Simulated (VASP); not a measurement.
# NdSbTe: structure and properties in VASP, part 2 of 7

Aim: relax NdSbTe, then compute properties on the relaxed cell. The start is a computed cell from the Materials Project.

VASP 6.6.1, plane waves and PAW; the level of theory is named at each step.

Still holding for the runs below: The k-mesh is coarse for a metal. DFT+U on an f shell has many metastable occupations, and no search among them was made.

So far. Step 2 (Magnetic order: ferromagnetic): At the end rms(c) stands at 1e+00, with no steady fall over the second half of the cycles shown.

### 3. Magnetic order: antiferromagnetic within the cell

This step: r2SCAN with rVV10, DFT+U (Nd f 7 eV), spin-polarised from an antiferromagnetic start; plane waves and PAW (Nd, Sb, Te) (VASP 6.6.1).

Next, a pattern with opposite moments.

INCAR

```
SYSTEM = NdSbTe
PREC = Accurate
ENCUT = 440
EDIFF = 1E-06
NELM = 150
ISMEAR = 0
SIGMA = 0.05
LREAL = .FALSE.
ALGO = Normal
METAGGA = R2SCAN
LUSE_VDW = .TRUE.
IVDW_NL = 2
BPARAM = 11.95
CPARAM = 0.0093
LASPH = .TRUE.
NBANDS = 34
ISPIN = 2
MAGMOM = 3 -3 0 0 0 0
LDAU = .TRUE.
LDAUTYPE = 2
LDAUL = 3 -1 -1
LDAUU = 7 0 0
LDAUJ = 0 0 0
LDAUPRINT = 1
LMAXMIX = 6
AMIX = 0.2
BMIX = 1E-04
AMIX_MAG = 0.8
BMIX_MAG = 1E-04
LORBIT = 11
LWAVE = .FALSE.
LCHARG = .FALSE.
KPAR = 8
ISIF = 2
```

POSCAR

```
NdSbTe
1.0
    4.3425607900      0.0000000000      0.0000000000
    0.0000000000      4.3425607900      0.0000000000
    0.0000000000      0.0000000000      9.5987662200
Nd Sb Te
2 2 2
Direct
    0.0000000000      0.5000000000      0.7252787500
    0.5000000000      0.0000000000      0.2747212500
    0.0000000000      0.0000000000      0.0000000000
    0.5000000000      0.5000000000      0.0000000000
    0.0000000000      0.5000000000      0.3753102700
    0.5000000000      0.0000000000      0.6246897300
```

KPOINTS

```
Automatic mesh
0
Gamma
5 5 3
0 0 0
```

Potentials, in the order of the species: Nd, Sb and Te (PBE family, release 64).

Command:

```sh
> mpirun -np 8 vasp_std
```

Output:

```text
[banner, memory and clock lines left out]
running    8 mpi-ranks, on    1 nodes
 distrk:  each k-point on    1 cores,    8 groups
 distr:  one band on    1 cores,    1 groups

 POSCAR found type information on POSCAR NdSbTe
 POSCAR found :  3 types and       6 ions
 [... a notice as in an earlier step ...]

 [... a notice as in an earlier step ...]

 [... a notice as in an earlier step ...]

 LDA part: xc-table for (None), standard interpolation
 POSCAR, INCAR and KPOINTS ok, starting setup
 FFT: planning ... GRIDC
 FFT: planning ... GRID_SOFT
 FFT: planning ... GRID
 WAVECAR not read
 entering main loop
       N       E                     dE             d eps       ncg     rms          rms(c)
Total rVV10 correction in eV:      1.2503786    68.2117532
Total rVV10 correction in eV:      1.2503786    68.2117532
Total rVV10 correction in eV:      1.2503786    68.2117532
Total rVV10 correction in eV:      1.2503786    68.2117532
Total rVV10 correction in eV:      1.2503786    68.2117532
Total rVV10 correction in eV:      1.2503786    68.2117532
Total rVV10 correction in eV:      1.2503786    68.2117532
Total rVV10 correction in eV:      1.2503786    68.2117532
DAV:   1     0.436907415258E+03    0.43691E+03   -0.15493E+04  1776   0.225E+03
DAV:   2    -0.436438351881E+02   -0.48055E+03   -0.47015E+03  2232   0.469E+02
DAV:   3    -0.158386593232E+03   -0.11474E+03   -0.11033E+03  2974   0.256E+02
DAV:   4    -0.172706621923E+03   -0.14320E+02   -0.13348E+02  3164   0.109E+02
DAV:   5    -0.175284400866E+03   -0.25778E+01   -0.24730E+01  3202   0.248E+01    0.567E+01
Total rVV10 correction in eV:      1.1905261    68.2117517
Total rVV10 correction in eV:      1.1905261    68.2117517
Total rVV10 correction in eV:      1.1905261    68.2117517
Total rVV10 correction in eV:      1.1905261    68.2117517
Total rVV10 correction in eV:      1.1905261    68.2117517
Total rVV10 correction in eV:      1.1905261    68.2117517
Total rVV10 correction in eV:      1.1905261    68.2117517
Total rVV10 correction in eV:      1.1905261    68.2117517
DAV:   6    -0.208801919250E+03   -0.33518E+02   -0.63342E+02  2842   0.146E+02    0.129E+02
Total rVV10 correction in eV:      1.2313805    68.2117581
Total rVV10 correction in eV:      1.2313805    68.2117581
Total rVV10 correction in eV:      1.2313805    68.2117581
Total rVV10 correction in eV:      1.2313805    68.2117581
Total rVV10 correction in eV:      1.2313805    68.2117581
Total rVV10 correction in eV:      1.2313805    68.2117581
Total rVV10 correction in eV:      1.2313805    68.2117581
Total rVV10 correction in eV:      1.2313805    68.2117581
DAV:   7    -0.146430181704E+03    0.62372E+02   -0.37571E+02  3248   0.205E+02    0.670E+01
Total rVV10 correction in eV:      1.2340539    68.2117540
Total rVV10 correction in eV:      1.2340539    68.2117540
Total rVV10 correction in eV:      1.2340539    68.2117540
Total rVV10 correction in eV:      1.2340539    68.2117540
Total rVV10 correction in eV:      1.2340539    68.2117540
Total rVV10 correction in eV:      1.2340539    68.2117540
Total rVV10 correction in eV:      1.2340539    68.2117540
Total rVV10 correction in eV:      1.2340539    68.2117540
DAV:   8    -0.152986025335E+03   -0.65558E+01   -0.79742E+01  3096   0.478E+01    0.475E+01
Total rVV10 correction in eV:      1.2427640    68.2117519
Total rVV10 correction in eV:      1.2427640    68.2117519
Total rVV10 correction in eV:      1.2427640    68.2117519
Total rVV10 correction in eV:      1.2427640    68.2117519
Total rVV10 correction in eV:      1.2427640    68.2117519
Total rVV10 correction in eV:      1.2427640    68.2117519
Total rVV10 correction in eV:      1.2427640    68.2117519
Total rVV10 correction in eV:      1.2427640    68.2117519
DAV:   9    -0.158555114211E+03   -0.55691E+01   -0.52724E+01  3264   0.535E+01    0.530E+01
Total rVV10 correction in eV:      1.2527611    68.2117551
Total rVV10 correction in eV:      1.2527611    68.2117551
Total rVV10 correction in eV:      1.2527611    68.2117551
Total rVV10 correction in eV:      1.2527611    68.2117551
Total rVV10 correction in eV:      1.2527611    68.2117551
Total rVV10 correction in eV:      1.2527611    68.2117551
Total rVV10 correction in eV:      1.2527611    68.2117551
Total rVV10 correction in eV:      1.2527611    68.2117551
DAV:  10    -0.160905606499E+03   -0.23505E+01   -0.55135E+00  3248   0.285E+01    0.593E+01
Total rVV10 correction in eV:      1.2414256    68.2117552
Total rVV10 correction in eV:      1.2414256    68.2117552
Total rVV10 correction in eV:      1.2414256    68.2117552
Total rVV10 correction in eV:      1.2414256    68.2117552
Total rVV10 correction in eV:      1.2414256    68.2117552
Total rVV10 correction in eV:      1.2414256    68.2117552
Total rVV10 correction in eV:      1.2414256    68.2117552
Total rVV10 correction in eV:      1.2414256    68.2117552
DAV:  11    -0.157525593222E+03    0.33800E+01   -0.45372E+01  3164   0.103E+02    0.583E+01
Total rVV10 correction in eV:      1.2347881    68.2117515
Total rVV10 correction in eV:      1.2347881    68.2117515
Total rVV10 correction in eV:      1.2347881    68.2117515
Total rVV10 correction in eV:      1.2347881    68.2117515
Total rVV10 correction in eV:      1.2347881    68.2117515
Total rVV10 correction in eV:      1.2347881    68.2117515
Total rVV10 correction in eV:      1.2347881    68.2117515
Total rVV10 correction in eV:      1.2347881    68.2117515
DAV:  12    -0.155569146766E+03    0.19564E+01   -0.11526E+01  2908   0.316E+01    0.536E+01
Total rVV10 correction in eV:      1.2345351    68.2117534
Total rVV10 correction in eV:      1.2345351    68.2117534
Total rVV10 correction in eV:      1.2345351    68.2117534
Total rVV10 correction in eV:      1.2345351    68.2117534
Total rVV10 correction in eV:      1.2345351    68.2117534
Total rVV10 correction in eV:      1.2345351    68.2117534
Total rVV10 correction in eV:      1.2345351    68.2117534
Total rVV10 correction in eV:      1.2345351    68.2117534
DAV:  13    -0.155872998037E+03   -0.30385E+00   -0.12260E+00  2958   0.575E+00    0.546E+01
Total rVV10 correction in eV:      1.2395230    68.2117539
Total rVV10 correction in eV:      1.2395230    68.2117539
Total rVV10 correction in eV:      1.2395230    68.2117539
Total rVV10 correction in eV:      1.2395230    68.2117539
Total rVV10 correction in eV:      1.2395230    68.2117539
Total rVV10 correction in eV:      1.2395230    68.2117539
Total rVV10 correction in eV:      1.2395230    68.2117539
Total rVV10 correction in eV:      1.2395230    68.2117539
DAV:  14    -0.155925517185E+03   -0.52519E-01   -0.48548E-01  3100   0.286E+00    0.549E+01
Total rVV10 correction in eV:      1.2441722    68.2117546
[...]
Total rVV10 correction in eV:      1.2969138    68.2117510
Total rVV10 correction in eV:      1.2969138    68.2117510
Total rVV10 correction in eV:      1.2969138    68.2117510
Total rVV10 correction in eV:      1.2969138    68.2117510
Total rVV10 correction in eV:      1.2969138    68.2117510
Total rVV10 correction in eV:      1.2969138    68.2117510
DAV: 119    -0.171162727050E+03    0.25030E-02   -0.24405E-02  2952   0.219E+00    0.564E-01
Total rVV10 correction in eV:      1.2970771    68.2117510
Total rVV10 correction in eV:      1.2970771    68.2117510
Total rVV10 correction in eV:      1.2970771    68.2117510
Total rVV10 correction in eV:      1.2970771    68.2117510
Total rVV10 correction in eV:      1.2970771    68.2117510
Total rVV10 correction in eV:      1.2970771    68.2117510
Total rVV10 correction in eV:      1.2970771    68.2117510
Total rVV10 correction in eV:      1.2970771    68.2117510
DAV: 120    -0.171165966747E+03   -0.32397E-02   -0.30055E-03  3184   0.839E-01    0.734E-01
Total rVV10 correction in eV:      1.2969242    68.2117510
Total rVV10 correction in eV:      1.2969242    68.2117510
Total rVV10 correction in eV:      1.2969242    68.2117510
Total rVV10 correction in eV:      1.2969242    68.2117510
Total rVV10 correction in eV:      1.2969242    68.2117510
Total rVV10 correction in eV:      1.2969242    68.2117510
Total rVV10 correction in eV:      1.2969242    68.2117510
Total rVV10 correction in eV:      1.2969242    68.2117510
DAV: 121    -0.171165174910E+03    0.79184E-03   -0.67040E-04  3232   0.665E-01    0.542E-01
Total rVV10 correction in eV:      1.2968498    68.2117510
Total rVV10 correction in eV:      1.2968498    68.2117510
Total rVV10 correction in eV:      1.2968498    68.2117510
Total rVV10 correction in eV:      1.2968498    68.2117510
Total rVV10 correction in eV:      1.2968498    68.2117510
Total rVV10 correction in eV:      1.2968498    68.2117510
Total rVV10 correction in eV:      1.2968498    68.2117510
Total rVV10 correction in eV:      1.2968498    68.2117510
DAV: 122    -0.171164514736E+03    0.66017E-03   -0.40151E-04  3256   0.527E-01    0.388E-01
Total rVV10 correction in eV:      1.2967921    68.2117510
Total rVV10 correction in eV:      1.2967921    68.2117510
Total rVV10 correction in eV:      1.2967921    68.2117510
Total rVV10 correction in eV:      1.2967921    68.2117510
Total rVV10 correction in eV:      1.2967921    68.2117510
Total rVV10 correction in eV:      1.2967921    68.2117510
Total rVV10 correction in eV:      1.2967921    68.2117510
Total rVV10 correction in eV:      1.2967921    68.2117510
DAV: 123    -0.171164436630E+03    0.78106E-04   -0.10928E-03  2896   0.714E-01    0.301E-01
Total rVV10 correction in eV:      1.2966591    68.2117510
Total rVV10 correction in eV:      1.2966591    68.2117510
Total rVV10 correction in eV:      1.2966591    68.2117510
Total rVV10 correction in eV:      1.2966591    68.2117510
Total rVV10 correction in eV:      1.2966591    68.2117510
Total rVV10 correction in eV:      1.2966591    68.2117510
Total rVV10 correction in eV:      1.2966591    68.2117510
Total rVV10 correction in eV:      1.2966591    68.2117510
DAV: 124    -0.171164425148E+03    0.11481E-04   -0.43524E-04  3176   0.441E-01    0.258E-01
Total rVV10 correction in eV:      1.2966192    68.2117510
Total rVV10 correction in eV:      1.2966192    68.2117510
Total rVV10 correction in eV:      1.2966192    68.2117510
Total rVV10 correction in eV:      1.2966192    68.2117510
Total rVV10 correction in eV:      1.2966192    68.2117510
Total rVV10 correction in eV:      1.2966192    68.2117510
Total rVV10 correction in eV:      1.2966192    68.2117510
Total rVV10 correction in eV:      1.2966192    68.2117510
DAV: 125    -0.171164247338E+03    0.17781E-03   -0.13497E-04  3208   0.287E-01    0.175E-01
Total rVV10 correction in eV:      1.2965662    68.2117510
Total rVV10 correction in eV:      1.2965662    68.2117510
Total rVV10 correction in eV:      1.2965662    68.2117510
Total rVV10 correction in eV:      1.2965662    68.2117510
Total rVV10 correction in eV:      1.2965662    68.2117510
Total rVV10 correction in eV:      1.2965662    68.2117510
Total rVV10 correction in eV:      1.2965662    68.2117510
Total rVV10 correction in eV:      1.2965662    68.2117510
DAV: 126    -0.171164246757E+03    0.58023E-06   -0.74940E-05  3064   0.204E-01    0.150E-01
Total rVV10 correction in eV:      1.2965419    68.2117510
Total rVV10 correction in eV:      1.2965419    68.2117510
Total rVV10 correction in eV:      1.2965419    68.2117510
Total rVV10 correction in eV:      1.2965419    68.2117510
Total rVV10 correction in eV:      1.2965419    68.2117510
Total rVV10 correction in eV:      1.2965419    68.2117510
Total rVV10 correction in eV:      1.2965419    68.2117510
Total rVV10 correction in eV:      1.2965419    68.2117510
DAV: 127    -0.171164197916E+03    0.48841E-04   -0.77026E-05  3192   0.159E-01    0.100E-01
Total rVV10 correction in eV:      1.2965056    68.2117510
Total rVV10 correction in eV:      1.2965056    68.2117510
Total rVV10 correction in eV:      1.2965056    68.2117510
Total rVV10 correction in eV:      1.2965056    68.2117510
Total rVV10 correction in eV:      1.2965056    68.2117510
Total rVV10 correction in eV:      1.2965056    68.2117510
Total rVV10 correction in eV:      1.2965056    68.2117510
Total rVV10 correction in eV:      1.2965056    68.2117510
DAV: 128    -0.171164163156E+03    0.34761E-04   -0.16538E-04  2896   0.383E-01    0.379E-02
Total rVV10 correction in eV:      1.2965076    68.2117510
Total rVV10 correction in eV:      1.2965076    68.2117510
Total rVV10 correction in eV:      1.2965076    68.2117510
Total rVV10 correction in eV:      1.2965076    68.2117510
Total rVV10 correction in eV:      1.2965076    68.2117510
Total rVV10 correction in eV:      1.2965076    68.2117510
Total rVV10 correction in eV:      1.2965076    68.2117510
Total rVV10 correction in eV:      1.2965076    68.2117510
DAV: 129    -0.171164173556E+03   -0.10401E-04   -0.60582E-05  3224   0.109E-01    0.189E-02
Total rVV10 correction in eV:      1.2965135    68.2117510
Total rVV10 correction in eV:      1.2965135    68.2117510
Total rVV10 correction in eV:      1.2965135    68.2117510
Total rVV10 correction in eV:      1.2965135    68.2117510
Total rVV10 correction in eV:      1.2965135    68.2117510
Total rVV10 correction in eV:      1.2965135    68.2117510
Total rVV10 correction in eV:      1.2965135    68.2117510
Total rVV10 correction in eV:      1.2965135    68.2117510
DAV: 130    -0.171164174056E+03   -0.49952E-06   -0.16463E-05  2792   0.876E-02    0.867E-03
Total rVV10 correction in eV:      1.2965038    68.2117510
Total rVV10 correction in eV:      1.2965038    68.2117510
Total rVV10 correction in eV:      1.2965038    68.2117510
Total rVV10 correction in eV:      1.2965038    68.2117510
Total rVV10 correction in eV:      1.2965038    68.2117510
Total rVV10 correction in eV:      1.2965038    68.2117510
Total rVV10 correction in eV:      1.2965038    68.2117510
Total rVV10 correction in eV:      1.2965038    68.2117510
DAV: 131    -0.171164174394E+03   -0.33816E-06   -0.14343E-06  1328   0.207E-02
Total rVV10 correction in eV:      1.2964840    68.2117510
Total rVV10 correction in eV:      1.2964840    68.2117510
Total rVV10 correction in eV:      1.2964840    68.2117510
Total rVV10 correction in eV:      1.2964840    68.2117510
Total rVV10 correction in eV:      1.2964840    68.2117510
Total rVV10 correction in eV:      1.2964840    68.2117510
Total rVV10 correction in eV:      1.2964840    68.2117510
Total rVV10 correction in eV:      1.2964840    68.2117510
Total rVV10 correction in eV:      1.2964975    68.2117510
Total rVV10 correction in eV:      1.2964975    68.2117510
Total rVV10 correction in eV:      1.2964975    68.2117510
Total rVV10 correction in eV:      1.2964975    68.2117510
Total rVV10 correction in eV:      1.2964975    68.2117510
Total rVV10 correction in eV:      1.2964975    68.2117510
Total rVV10 correction in eV:      1.2964975    68.2117510
Total rVV10 correction in eV:      1.2964975    68.2117510
   1 F= -.17116417E+03 E0= -.17115701E+03  d E =-.143251E-01  mag=     0.0000
```

The job ended after 15 min (8 MPI ranks of Intel Xeon 6975P-C (Granite Rapids), shared host; peak memory 4.9 GiB; 2 h of CPU time).

(Continued in part 3 of 7.)

[Lines on the potential files, build, host, timing and source positions are cut from VASP's logs without a mark.]

[Logs are printed without paths, hosts, clocks, repeated set-up lines and the standing remarks that a program may print on its own settings, such as how far it seeks lower states.]

[Hosts, paths, dates, database ids (printed as entryN), source tags and the programs' standing remarks are cut or masked in the printed files.]

[A measured line is paired with the nearest computed mode of its activity, which favours agreement.]

[In band tables of VASP the shares of atoms and orbitals are scaled to a sum of 1 inside the atoms' spheres.]
